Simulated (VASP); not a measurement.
# BaS in VASP: single point with PBE

Aim: the single point of BaS with PBE.

Program: VASP 6.6.1. These are calculated values, not measurements. Logs are shortened: lines on timing, memory, paths and dates and some standing lists are left out, and cuts for length are marked.

### 1 The cell of the first run

The cell holds a slab with vacuum, 10 atoms: a = 4.518 Å, b = 6.390 Å, c = 27.037 Å, α = 90.00°, β = 90.00°, γ = 90.00°.

### 2 Single point, PBE

The input, INCAR:

```
SYSTEM = BaS
  PREC = Accurate
  ENCUT = 520
  EDIFF = 1E-6
  ISMEAR = 0
  SIGMA = 0.01
  LREAL = .False.
  LASPH = .True.
  NELM = 100
  ALGO = Normal
  ISIF = 2
  LWAVE = .False.
  LCHARG = .True.
  LDIPOL = .True.
  IDIPOL = 3
  DIPOL = 0.5 0.5 0.500
  GGA = PE
  LELF = .True.
  LVHAR = .True.
  LVACPOTAV = .True.
  NBANDS = 51
```

The input, KPOINTS:

```
Automatic mesh
0
Gamma
  6 4 1
  0 0 0
```

The input, POSCAR:

```
BaS
1.0
    4.5184123300      0.0000000000      0.0000000000
    0.0000000000      6.3900000000      0.0000000000
    0.0000000000      0.0000000000     27.0368246636
Ba S
5 5
Direct
    0.5000000000      0.5000000000      0.3364346878
    0.0000000000      0.0000000000      0.4130778005
    0.5000000000      0.5000000000      0.4999999999
    0.0000000000      0.0000000000      0.5869221999
    0.5000000000      0.5000000000      0.6635653128
    0.5000000000      0.0000000000      0.3355847103
    0.0000000000      0.5000000000      0.4130404961
    0.5000000000      0.0000000000      0.5000000000
    0.0000000000      0.5000000000      0.5869595039
    0.5000000000      0.0000000000      0.6644152887
```

Potentials or basis: VASP PAW PBE potentials, release 64 (Ba_sv, S).

Command:

```
cat potpaw_PBE.64/Ba_sv/POTCAR potpaw_PBE.64/S/POTCAR > POTCAR
mpirun -np 1 vasp_std > vasp.out
```

OUTCAR:

```text
SYSTEM = BaS
   PREC = Accurate
   ENCUT = 520
   EDIFF = 1E-6
   ISMEAR = 0
   LREAL = .False.
   LASPH = .True.
   NELM = 100
   ISIF = 2
   GGA = PE

 ion  position               nearest neighbor table
   1  0.500  0.500  0.336-   7 3.06   7 3.06   6 3.20   6 3.20   3 4.42   2 4.43   2 4.43   2 4.43
                             2 4.43
   2  0.000  0.000  0.413-   6 3.08   6 3.08   7 3.20   7 3.20   8 3.26   8 3.26   1 4.43   1 4.43
                             1 4.43   1 4.43   3 4.56   3 4.56   3 4.56   3 4.56   4 4.70
   3  0.500  0.500  0.500-   8 3.19   8 3.19   7 3.26   7 3.26   9 3.26   9 3.26   1 4.42   5 4.42
                             2 4.56   2 4.56   2 4.56   2 4.56   4 4.56   4 4.56   4 4.56   4 4.56
   4  0.000  0.000  0.587-  10 3.08  10 3.08   9 3.20   9 3.20   8 3.26   8 3.26   5 4.43   5 4.43
                             5 4.43   5 4.43   3 4.56   3 4.56   3 4.56   3 4.56   2 4.70
   5  0.500  0.500  0.664-   9 3.06   9 3.06  10 3.20  10 3.20   3 4.42   4 4.43   4 4.43   4 4.43
                             4 4.43
   6  0.500  0.000  0.336-   2 3.08   2 3.08   1 3.20   1 3.20
   7  0.000  0.500  0.413-   1 3.06   1 3.06   2 3.20   2 3.20   3 3.26   3 3.26
   8  0.500  0.000  0.500-   3 3.19   3 3.19   2 3.26   2 3.26   4 3.26   4 3.26
   9  0.000  0.500  0.587-   5 3.06   5 3.06   4 3.20   4 3.20   3 3.26   3 3.26
  10  0.500  0.000  0.664-   4 3.08   4 3.08   5 3.20   5 3.20

  LATTYP: Found a simple orthorhombic cell.
 ALAT       =     4.5184123300
 B/A-ratio  =     1.4142135629
 C/A-ratio  =     5.9837001781

  Lattice vectors:

 A1 = (   4.5184123300,   0.0000000000,   0.0000000000)
 A2 = (   0.0000000000,   6.3900000000,   0.0000000000)
 A3 = (   0.0000000000,   0.0000000000,  27.0368246636)

Analysis of symmetry for initial positions (statically):
=====================================================================
 Subroutine PRICEL returns:
 Original cell was already a primitive cell.

 Routine SETGRP: Setting up the symmetry group for a
 simple orthorhombic supercell.

 Subroutine GETGRP returns: Found  8 space group operations
 (whereof  8 operations were pure point group operations)
 out of a pool of  8 trial point group operations.

The static configuration has the point symmetry D_2h.

Analysis of symmetry for dynamics (positions and initial velocities):
=====================================================================
 Subroutine PRICEL returns:
 Original cell was already a primitive cell.

 Routine SETGRP: Setting up the symmetry group for a
 simple orthorhombic supercell.

 Subroutine GETGRP returns: Found  8 space group operations
 (whereof  8 operations were pure point group operations)
 out of a pool of  8 trial point group operations.

The dynamic configuration has the point symmetry D_2h.

 Subroutine INISYM returns: Found  8 space group operations
 (whereof  8 operations are pure point group operations),
 and found     1 'primitive' translations

----------------------------------------------------------------------------------------

                                     Primitive cell

  volume of cell :     780.6249

  direct lattice vectors                    reciprocal lattice vectors
     4.518412330  0.000000000  0.000000000     0.221316677  0.000000000  0.000000000
     0.000000000  6.390000000  0.000000000     0.000000000  0.156494523  0.000000000
     0.000000000  0.000000000 27.036824664     0.000000000  0.000000000  0.036986592

  length of vectors
     4.518412330  6.390000000 27.036824664     0.221316677  0.156494523  0.036986592

  position of ions in fractional coordinates (direct lattice)
     0.500000000  0.500000000  0.336434688
     0.000000000  0.000000000  0.413077800
     0.500000000  0.500000000  0.500000000
     0.000000000  0.000000000  0.586922200
     0.500000000  0.500000000  0.663565313
     0.500000000  0.000000000  0.335584710
     0.000000000  0.500000000  0.413040496
     0.500000000  0.000000000  0.500000000
     0.000000000  0.500000000  0.586959504
     0.500000000  0.000000000  0.664415289

  ion indices of the primitive-cell ions
   primitive index   ion index
                 1           1
                 2           2
                 3           3
                 4           4
                 5           5
                 6           6
                 7           7
                 8           8
                 9           9
                10          10

----------------------------------------------------------------------------------------

 KPOINTS: Automatic mesh

Automatic generation of k-mesh.
 Grid dimensions read from file:
 generate k-points for:    6    4    1

 Generating k-lattice:

  Cartesian coordinates                     Fractional coordinates (reciprocal lattice)
     0.036886113  0.000000000  0.000000000     0.166666667  0.000000000  0.000000000
     0.000000000  0.039123631  0.000000000     0.000000000  0.250000000  0.000000000
     0.000000000  0.000000000  0.036986592     0.000000000  0.000000000  1.000000000

  Length of vectors
     0.036886113  0.039123631  0.036986592

  Shift w.r.t. Gamma in fractional coordinates (k-lattice)
     0.000000000  0.000000000  0.000000000

 Subroutine IBZKPT returns following result:
 ===========================================

 Found     12 irreducible k-points:

 Following reciprocal coordinates:
            Coordinates               Weight
  0.000000  0.000000  0.000000      1.000000
  0.166667  0.000000  0.000000      2.000000
  0.333333  0.000000  0.000000      2.000000
  0.500000  0.000000  0.000000      1.000000
  0.000000  0.250000  0.000000      2.000000
  0.166667  0.250000  0.000000      4.000000
  0.333333  0.250000  0.000000      4.000000
  0.500000  0.250000  0.000000      2.000000
  0.000000  0.500000  0.000000      1.000000
  0.166667  0.500000  0.000000      2.000000
  0.333333  0.500000  0.000000      2.000000
  0.500000  0.500000  0.000000      1.000000
   k-points           NKPTS =     12   k-points in BZ     NKDIM =     12   number of bands    NBANDS=     51
   number of dos      NEDOS =    301   number of ions     NIONS =     10
   total plane-waves  NPLWV = 362880
   dimension x,y,z NGX =    36 NGY =   48 NGZ =  210
   dimension x,y,z NGXF=    72 NGYF=   96 NGZF=  420
   ions per type =               5   5
   NGX,Y,Z   is equivalent  to a cutoff of  13.25, 12.49, 12.91 a.u.
   NGXF,Y,Z  is equivalent  to a cutoff of  26.49, 24.98, 25.83 a.u.
 SYSTEM =  BaS
   PREC   = accura    normal or accurate (medium, high low for compatibility)
   ISTART =      0    job   : 0-new  1-cont  2-samecut
   ICHARG =      2    charge: 1-file 2-atom 10-const
   ISPIN  =      1    spin polarized calculation?
   LNONCOLLINEAR =      F non collinear calculations
   LSORBIT =      F    spin-orbit coupling
   LASPH  =      T    aspherical Exc in radial PAW
   ENCUT  =  520.0 eV  38.22 Ry    6.18 a.u.   8.40 11.88 50.27*2*pi/ulx,y,z
   NELM   =    100;   NELMIN=  2; NELMDL= -5     # of ELM steps
   EDIFF  = 0.1E-05   stopping-criterion for ELM
   LREAL  =      F    real-space projection
   EDIFFG = 0.1E-04   stopping-criterion for IOM
   NSW    =      0    number of steps for IOM
   IBRION =     -1    ionic relax: 0-MD 1-quasi-New 2-CG
   NFREE  =      0    steps in history (QN), initial steepest desc. (CG)
   ISIF   =      2    stress and relaxation
   ISYM   =      2    0-nonsym 1-usesym 2-fastsym
   POTIM  = 0.5000    time-step for ionic-motion
   TEBEG  =    0.0;   TEEND  =   0.0 temperature during run
   PSTRESS=    0.0 pullay stress
   NELECT =      80.0000    total number of electrons
   NUPDOWN=      -1.0000    fix difference up-down
   EMIN   =  10.00;   EMAX   =-10.00  energy-range for DOS
   EFERMI =   0.00;   METHOD = LEGACY
   ISMEAR =     0;   SIGMA  =   0.01  broadening in eV -4-tet -1-fermi 0-gaus
   EFERMI_NEDOS =   21; number of points for ismear=-14 and -15
   IALGO  =     38    algorithm
   IMIX   =      4    mixing-type and parameters
     AMIX     =   0.40;   BMIX     =  1.00
     AMIX_MAG =   1.60;   BMIX_MAG =  1.00
  volume/ion in A,a.u.               =      78.06       526.79
  Fermi-wavevector in a.u.,A,eV,Ry     =   0.766109  1.447737  7.985577  0.586923
  Thomas-Fermi vector in A             =   1.866376
   LORBIT       =      0    0 simple, 1 ext, 2 COOP (PROOUT), +10 PAW based schemes
   GGA     = PE    functional components
   LHFCALC =     F    Hartree Fock is set to
   AEXX    =    0.0000 exact exchange contribution
   IVDW    =     0    specifies the selected vdW correction
   LEPSILON=     F    determine dielectric tensor
   LRPA    =     F    only Hartree local field effects (RPA)
 non-spin polarized calculation
 Gauss-broadening in eV      SIGMA  =   0.01
  energy-cutoff  :      520.00
  volume of cell :      780.62
 maximum number of plane-waves:     21087
 NGX is ok and might be reduce to    36
   NGX = 17   NGY = 23   NGZ =101

 number of electron      79.9999995 magnetization

 dipolmoment           0.000000      0.000000     -0.000000 electrons x Angstroem

 Free energy of the ion-electron system (eV)
  ---------------------------------------------------
  ext. energy  EPLUGINS =         0.00000000
  ---------------------------------------------------
  free energy    TOTEN  =       -48.53304550 eV

  energy without entropy =      -48.53304550  energy(sigma->0) =      -48.53304550

 E-fermi :  -1.1572     XC(G=0):  -4.1007

 val. band max:       -1.2671128033   @ k =   0.0000   0.0000   0.0000
 cond. band min:       0.3696488128   @ k =   0.0000   0.0000   0.0000
 fundamental gap:      1.6367616161
 Fermi energy:        -1.1571641897

 k-point     1 :       0.0000    0.0000    0.0000
  band No.  band energies     occupation
      1     -28.8617      2.00000
      2     -28.8616      2.00000
      3     -28.3967      2.00000
      4     -27.5378      2.00000
      5     -27.5334      2.00000
      6     -14.5333      2.00000
[... 43 lines left out ...]
     50       2.3674      0.00000
     51       2.4447      0.00000

 k-point     2 :       0.1667    0.0000    0.0000
  band No.  band energies     occupation
      1     -28.8582      2.00000
      2     -28.8581      2.00000
      3     -28.3933      2.00000
      4     -27.5342      2.00000
      5     -27.5298      2.00000
      6     -14.5059      2.00000
[... 43 lines left out ...]
     50       2.5335      0.00000
     51       2.7393      0.00000

 k-point     3 :       0.3333    0.0000    0.0000
  band No.  band energies     occupation
      1     -28.8512      2.00000
      2     -28.8511      2.00000
      3     -28.3863      2.00000
      4     -27.5269      2.00000
      5     -27.5226      2.00000
      6     -14.5240      2.00000
[... 43 lines left out ...]
     50       2.6885      0.00000
     51       2.9128      0.00000
[... 379 lines left out ...]
 k-point    11 :       0.3333    0.5000    0.0000
  band No.  band energies     occupation
      1     -28.8508      2.00000
      2     -28.8507      2.00000
      3     -28.3858      2.00000
      4     -27.5265      2.00000
      5     -27.5221      2.00000
      6     -14.6046      2.00000
[... 43 lines left out ...]
     50       3.0565      0.00000
     51       3.4271      0.00000

 k-point    12 :       0.5000    0.5000    0.0000
  band No.  band energies     occupation
      1     -28.8473      2.00000
      2     -28.8472      2.00000
      3     -28.3824      2.00000
      4     -27.5226      2.00000
      5     -27.5185      2.00000
      6     -14.6753      2.00000
[... 43 lines left out ...]
     50       2.8713      0.00000
     51       3.2103      0.00000

------------------------ aborting loop because EDIFF is reached ----------------------------------------

  FORCE on cell =-STRESS in cart. coord.  units (eV):
  Direction    XX          YY          ZZ          XY          YZ          ZX
  --------------------------------------------------------------------------------------
  -------------------------------------------------------------------------------------
  Total        4.2463888     -3.8381000      1.0366935      0.0000000      0.0000000      0.0000000
  in kB        8.7154122     -7.8774284      2.1277400      0.0000000      0.0000000      0.0000000
  external PRESSURE =       0.9885746 kB  Pullay stress =       0.0000000 kB

 VOLUME and BASIS-vectors are now :
 -----------------------------------------------------------------------------
  energy-cutoff  :      520.00
  volume of cell :      780.62
      direct lattice vectors                 reciprocal lattice vectors
     4.518412330  0.000000000  0.000000000     0.221316677  0.000000000  0.000000000
     0.000000000  6.390000000  0.000000000     0.000000000  0.156494523  0.000000000
     0.000000000  0.000000000 27.036824664     0.000000000  0.000000000  0.036986592

 POSITION                                       TOTAL-FORCE (eV/Angst)
 -----------------------------------------------------------------------------------
      2.25921      3.19500      9.09613         0.000000      0.000000     -0.075050
      0.00000      0.00000     11.16831         0.000000      0.000000      0.030287
      2.25921      3.19500     13.51841         0.000000      0.000000      0.000000
      0.00000      0.00000     15.86851         0.000000      0.000000     -0.030287
      2.25921      3.19500     17.94070         0.000000      0.000000      0.075050
      2.25921      0.00000      9.07314        -0.000000      0.000000     -0.080485
      0.00000      3.19500     11.16730        -0.000000      0.000000      0.032178
      2.25921      0.00000     13.51841         0.000000      0.000000      0.000000
      0.00000      3.19500     15.86952         0.000000     -0.000000     -0.032178
      2.25921      0.00000     17.96368         0.000000      0.000000      0.080485
 -----------------------------------------------------------------------------------
    total drift:                                0.000000      0.000000     -0.000003

  FREE ENERGIE OF THE ION-ELECTRON SYSTEM (eV)
  ---------------------------------------------------
  free  energy   TOTEN  =       -48.5330454975 eV

  energy  without entropy=      -48.5330454975  energy(sigma->0) =      -48.53304550

 vacuum level on the upper side and lower side of the slab         2.431         2.431
```

Run time: 14 min. Hardware: 1 thread of AMD EPYC 7R43 (Zen 3), shared host; peak memory 0.88 GiB.

What came out:

| Quantity | Value |
| --- | --- |
| Free energy | -48.5330 eV |
| Largest force | 0.080 eV/Å |
| Band gap on the k mesh | 1.64 eV |

Forces on the atoms (eV/Å):
```
Ba   0.000  0.000 -0.075
Ba   0.000  0.000  0.030
Ba   0.000  0.000  0.000
Ba   0.000  0.000 -0.030
Ba   0.000  0.000  0.075
S    0.000  0.000 -0.080
S    0.000  0.000  0.032
S    0.000  0.000  0.000
S    0.000  0.000 -0.032
S    0.000  0.000  0.080
```

Caveat: spin-orbit coupling is left out, which moves the levels of the heavy elements.
